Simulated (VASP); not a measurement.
Relaxed, unreconstructed slabs of MgSe (rock salt). These are PBE GGA, VASP's PBE PAW potentials (set 64) (plane waves; VASP) values and carry that method's errors.

Slab and bulk use different k-meshes, so the surface energy is good to a few per cent at best.

Question: Order the faces (100) [12 atoms], (110) [16 atoms] by surface energy, lowest first.

Answer: (100) [12 atoms] (0.33 J/m²), (110) [16 atoms] (0.70 J/m²)

Runs of the series that failed, ran out of time, didn't relax or are held back are left out, and each face is given by its thickest slab.

The cell is a thin slab with vacuum, built from MgSe (rock salt).
